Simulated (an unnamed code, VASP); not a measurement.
# HfTe2 in two plane-wave programs, part 2 of 2

Aim: how closely do two programs agree when they are given the same cell, functional and k mesh? The cell is taken from a series of runs on this material, whose earlier steps may have relaxed, scaled, displaced or heated it; both programs get it as it stands.

VASP 6.6.1 and the unnamed code.

So far: Set-up; VASP: zone-centre phonons, PBEsol.

### Step 3. The unnamed code: zone-centre phonons, PBEsol

Level of this step: the unnamed code beside VASP: Kohn-Sham DFT, plane waves, PBEsol (unnamed code).

The unnamed code runs on its PAW soft_1 files.

The same cell, functional, mesh and smearing now go to the unnamed code, which takes its cutoff from its data sets.

File input.yaml:

```yaml
crystal:
  lattice:
    - [3.8802843735, 0.0, 0.0]
    - [-1.9401421868, 3.2932163445, 0.0]
    - [0.0, 0.0, 30.424]
  atoms:
    - { symbol: Hf, position: [0.0, 0.0, 0.328687878] }
    - { symbol: Te, position: [0.3354061077, 0.6708122155, 0.3877898934] }
    - { symbol: Te, position: [0.6645938923, 0.3291877845, 0.2695858626] }
  periodic: [true, true, false]
kpoints:
  mp_grid: { grid: [12, 12, 1] }
hamiltonian:
  xc: pbesol
  pseudopotentials: { kind: paw, paw: { folder: soft_1 }, xc_functional: pbe }
scf:
  occupations: { method: methfessel_paxton, width: 0.2 }
output:
  eigenvalues: true
phonons:
  method: dfpt
```

The run is started by

```sh
$ dft run input.yaml --threads 4 --pin off --max-ram 16384MiB --backend cpu --events-out ev --progress --plain --runs-dir out
```

Numbers of over 12 decimals in the logs are rounded to 6 here.

The log of the run:

```text
Warning: crystal.symmetry: narrowed to the stabiliser of the run's FFT grids — unitary ops 4 → 2. A phonons.method: dfpt run fills in the rows of the dynamical matrix that it does not solve by its symmetry operations, which is exact only for operations that map its FFT grids onto themselves: filled in by any other, the frequencies could depend on the order in which like atoms are typed, or, by more than the grids' own error, on where the crystal sits among the grids' points. Excluded: 2 operations. The run can therefore solve more perturbations, solve them on more k-points, or both, and cost more. [rest of the remark cut]
Engine: dft, aarch64-unknown-linux-gnu
Pseudopotentials: kind: paw
Pseudopotential: Hf, paw, valence charge 26, recommended cutoff 420 eV (normal), soft_1/Hf.paw
Pseudopotential: Te, paw, valence charge 16, recommended cutoff 420 eV (normal), soft_1/Te.paw
Functional definition: PBEsol
  exchange = pbesol_x
  correlation = pbesol_c
Crystal: 3 atoms, lattice volume = 388.777 Å³
Basis set: ecut = 420 eV, 7625 PW (Γ), exchange–correlation on 54×54×432 points (8 copies of the dense FFT grid, shifted against one another)
Bands: 35, of which v1, the nominal top of the filled ones, is band 29 counted from 1 (28 counted from 0)
Symmetry: 4 space group operations
k-points: 43 of 144 (irreducible under 2 space group operations, time reversal used)
Non-local potential: Hf, projectors of the file, l = 0: 3, l = 1: 2, l = 2: 2, l = 3: 3
Non-local potential: Te, projectors of the file, l = 0: 2, l = 1: 2, l = 2: 2, l = 3: 1
PAW form: soft (Blöchl's): semilocal exchange-correlation on the pseudo side does not see the compensation charge
PAW frozen core: Hf, regenerated for the run's functional, and the local potential with it (the file was generated under x = pbe(κ = 0.804, μ = 0.219515), c = pbe(β = 0.066725))
PAW frozen core: Te, regenerated for the run's functional, and the local potential with it (the file was generated under x = pbe(κ = 0.804, μ = 0.219515), c = pbe(β = 0.066725))
PAW one-centre angular grid: Hf, 590 points (default); XC on 64 Gauss nodes
PAW one-centre angular grid: Te, 590 points (default); XC on 64 Gauss nodes
Initial density: superposition of atomic densities (neutral atoms: chi_scale 0, normalization atom)
Initial wavefunctions: pseudopotential atomic-orbital guess
Functional: x = pbesol(κ = 0.804, μ = 0.123457), c = pbesol(β = 0.046)
iter 1 solved again at ethr=1.67e-3 eV; its pass at ethr=3.10e-3 eV (dr2=9.71e-1 eV) is discarded
SCF iter   1: F=—  HF=-29404.585977 eV  |F-HF|=—  |Δ(HF+E_count)|=         —  Δρ=1.30e-2  dr2=9.97e-1  ethr=1.67e-3  ⟨swp⟩=1.3  Hψ=11196  notcnv=0
preconditioner: auto → LDOS  [metal: Δε(μ)=0.103 eV  Ē_g=11.190 eV  σ=0.200 eV  W_gap=0.39  n_scr=56 (ndim 8)  ℏωp=10.3 eV  f_vac=0.748  D(μ)=0.84/eV (n_scr^D=6)  β→1.0]
SCF iter   2: F=—  HF=-29404.582713 eV  |F-HF|=—  |Δ(HF+E_count)|=   3.26e-3  S|Δr|=    0.00e0  Δρ=9.02e-3  dr2=1.08e0  ethr=1.67e-3  ⟨swp⟩=4.6  Hψ=4782  notcnv=0  defer=20
SCF iter   3: F=—  HF=-29404.336774 eV  |F-HF|=—  |Δ(HF+E_count)|=   2.46e-1  S|Δr|=    0.00e0  Δρ=2.94e-3  dr2=1.42e-1  ethr=1.67e-3  ⟨swp⟩=3.7  Hψ=3754  notcnv=0  defer=45
SCF iter   4: F=—  HF=-29404.308782 eV  |F-HF|=—  |Δ(HF+E_count)|=   2.80e-2  S|Δr|=    0.00e0  Δρ=1.06e-3  dr2=5.16e-3  ethr=2.45e-4  ⟨swp⟩=2.8  Hψ=2482  notcnv=0  defer=46
SCF iter   5: F=—  HF=-29404.308287 eV  |F-HF|=—  |Δ(HF+E_count)|=   4.96e-4  S|Δr|=    0.00e0  Δρ=2.93e-4  dr2=2.68e-4  ethr=8.90e-6  ⟨swp⟩=3.1  Hψ=3228  notcnv=0  defer=46
SCF iter   6: F=—  HF=-29404.308286 eV  |F-HF|=—  |Δ(HF+E_count)|=   5.56e-7  S|Δr|=    0.00e0  Δρ=9.38e-5  dr2=4.32e-5  ethr=4.62e-7  ⟨swp⟩=3.0  Hψ=3245  notcnv=0  defer=46
SCF iter   7: F=—  HF=-29404.308284 eV  |F-HF|=—  |Δ(HF+E_count)|=   2.67e-6  S|Δr|=    0.00e0  Δρ=3.71e-5  dr2=2.59e-6  ethr=7.45e-8  ⟨swp⟩=3.3  Hψ=3232  notcnv=0  defer=46
SCF iter   8: F=—  HF=-29404.308373 eV  |F-HF|=—  |Δ(HF+E_count)|=   8.93e-5  S|Δr|=    0.00e0  Δρ=7.22e-6  dr2=1.02e-7  ethr=4.46e-9  ⟨swp⟩=2.7  Hψ=3056  notcnv=0  defer=46
SCF iter   9: F=—  HF=-29404.308374 eV  |F-HF|=—  |Δ(HF+E_count)|=   6.53e-7  S|Δr|=    0.00e0  Δρ=1.35e-6  dr2=7.46e-9  ethr=1.76e-10  ⟨swp⟩=3.3  Hψ=3395  notcnv=0  defer=46
SCF iter  10: F=—  HF=-29404.308374 eV  |F-HF|=—  |Δ(HF+E_count)|=   3.24e-8  S|Δr|=    0.00e0  Δρ=3.91e-7  dr2=4.32e-10  ethr=1.29e-11  ⟨swp⟩=3.0  Hψ=3355  notcnv=0  defer=46
SCF iter  11: F=—  HF=-29404.308374 eV  |F-HF|=—  |Δ(HF+E_count)|=   3.29e-9  S|Δr|=    0.00e0  Δρ=8.59e-8  dr2=3.14e-11  ethr=1.00e-12  ⟨swp⟩=3.1  Hψ=3356  notcnv=0  defer=46
SCF iter  12: F=-29404.308374 eV  HF=-29404.308374 eV  |F-HF|=4.73e-10  |Δ(HF+E_count)|=   1.19e-9  S|Δr|=    0.00e0  Δρ=2.53e-8  dr2=2.00e-12  ethr=1.00e-12  ⟨swp⟩=22.9  Hψ=12368  notcnv=0
SCF 1 converged in 12 iterations: F = -29404.308374 eV  dr2 = 2.00e-12
  greatest PAW one-centre occupation: 0.998 electrons in one spin orbital (limit 2), on the Hf atom at site 0 (counted from 0), in its partial waves of l = 3
DFPT response loops at Γ: preconditioner auto → none (partly filled bands, converged f_vac=0.755); β = 0.50; Broyden in place of MSR1
SCF converged after 12 iterations
Stability not checked: this state was not tested for a lower state beside it, because cold or Methfessel-Paxton smearing, or corrected tetrahedra, fill the levels in a way that the test cannot read (fill_not_monotonic; see scf.lower_state_search)
Free energy (F): -29404.308374 eV
Harris-Foulkes:  -29404.308374 eV  (|F-HF|=4.73e-10)
Internal energy: -29404.309274 eV  (E = F + TS)
E sigma→0 (E₀):  -29404.308599 eV
Entropy (-TS):   0.000901 eV (0.300 meV/atom)
Fermi energy:    -4.761718 eV
--- Per-component energies (eV) ---
  E_band       = -1564.661568
  E_kinetic    = 752.905581
  E_local      = -152564.973705  (includes V_loc(G=0)·N_el)
  E_nonlocal   = 204.786673
  E_hartree    = 75678.953309
  E_xc         = -506.693742
  E_vxc        = -457.273166  (∫ρ·V_xc dr)
  E_paw        = -16765.717936  (= ΣΔE_a)
  E_vpaw       = -858.013898  (= ΣTr[D̂ρ^β])
  E_aug_tail   = 0.000275  (compensation charges beyond the density's cutoff)
  E_ewald      = 63794.429592
  E_core_change = 2.000679  (= ΣΔE_core)
  E_smearing   = 0.000901  (= −TS)
  E_closure    = 0.000000  (closes the sum)
  Σ components = -29404.308374   (vs F -29404.308374, Δ=0.00e0)
--- Band table (eV; the first three rows and the last of 43) ---
  k-point 0: bands = [... 25 lower, -6.5011, -6.3498, -4.1344, -3.9875, -3.8422, -3.7516, -3.5992, -0.7545 (-0.7555°), ... 2 higher]
  k-point 1: bands = [... 25 lower, -6.6278, -5.9907, -4.9013, -4.6161, -3.7930, -3.2827, -3.2694, -0.8683 (-0.8683°), ... 2 higher]
  k-point 2: bands = [... 25 lower, -6.5934, -6.2083, -5.7852, -5.1531, -3.9891, -2.9723, -2.7947, -1.3414 (-1.3414°), ... 2 higher]
  k-point 42: bands = [... 25 lower, -7.6214, -7.3877, -7.2137, -6.5632, -3.1671, -3.0227, -1.9957, -1.4280, ... 2 higher]
  ° read free of the cell's end (the report's vacuum.weakly_bound_levels)
--- Phonons (Γ-DFPT): 9 representative perturbations + reference, on 43 of 144 k-points (Σ response iterations 41) ---
  ASR residual: 1.878e-4 → 0.000e0 eV/Å²; symmetrization residual: 3.064e-5 eV/Å²
  The last average, over the group as it would stand without the narrowing to the FFT grids, took up to 6.218e-5 eV/Å² of the zone centre's force constants
  ASR residual per site (eV/Å²): 1.88e-4 1.34e-4 5.35e-5
  Γ frequencies (cm⁻¹): 0.00 0.00 0.00 100.51 100.65 100.70 102.56 145.32 185.33
  non-analytic LO–TO correction: not included (Born effective charges unavailable; polar crystals: no LO–TO splitting at Γ)
```

Run time: 3.2 min. Hardware: 4 threads of Arm Neoverse V1, shared host; peak memory 2.1 GiB.

### Step 4. Side by side

Known differences besides the potentials themselves: the unnamed code cuts the interaction across the vacuum, VASP repeats the sheet without a dipole correction; the data sets hold 58 valence electrons in the unnamed code (on its PAW soft_1 files) and 22 in VASP; the cutoff is 420 eV in the unnamed code and 500 eV in VASP; the unnamed code makes its cores anew for this functional, VASP keeps those of its PBE data sets. Total energies have different zeros and are not compared.

Both answers:

| quantity | unnamed code | VASP | difference |
| --- | --- | --- | --- |
| optical mode 1 to 2 (cm⁻¹) | 100.5 | 100.4 | +0.12 % |
| optical mode 3 (cm⁻¹) | 100.7 | 100.7 | -0.03 % |
| optical mode 4 (cm⁻¹) | 102.6 | 102.1 | +0.49 % |
| optical mode 5 (cm⁻¹) | 145.3 | 145.6 | -0.21 % |
| optical mode 6 (cm⁻¹) | 185.3 | 185.1 | +0.13 % |

Modes are paired by rising frequency, not by their patterns, so a pair may set unlike modes beside each other; they are those without the splitting of longitudinal modes. Where the cell holds vacuum, a pressure given here is an average over it and none of the material.

### Step 5. Results

```
r.m.s. difference of the optical zone-centre modes, each program's sorted by frequency (zone-centre phonons, PBEsol) : 0.28 cm⁻¹
```

What this shows: The r.m.s. difference of the optical zone-centre modes, each program's sorted by frequency is 0.28 cm⁻¹ (zone-centre phonons, PBEsol). The data sets hold unlike numbers of valence electrons (58 in the unnamed code and 22 in VASP), so part of the differences may come from the potentials. How closely two codes agree says nothing of how well the functional describes the real material.

[Lines on the potential files, build, host, timing and source positions are cut from VASP's logs without a mark.]

[Logs are printed without paths, hosts, clocks, repeated set-up lines and the standing remarks that a program may print on its own settings, such as how far it seeks lower states.]

[Hosts, paths, dates, database ids (printed as entryN), source tags and the programs' standing remarks are cut or masked in the printed files.]

[VASP runs that did not converge can be left out without a line of their own.]
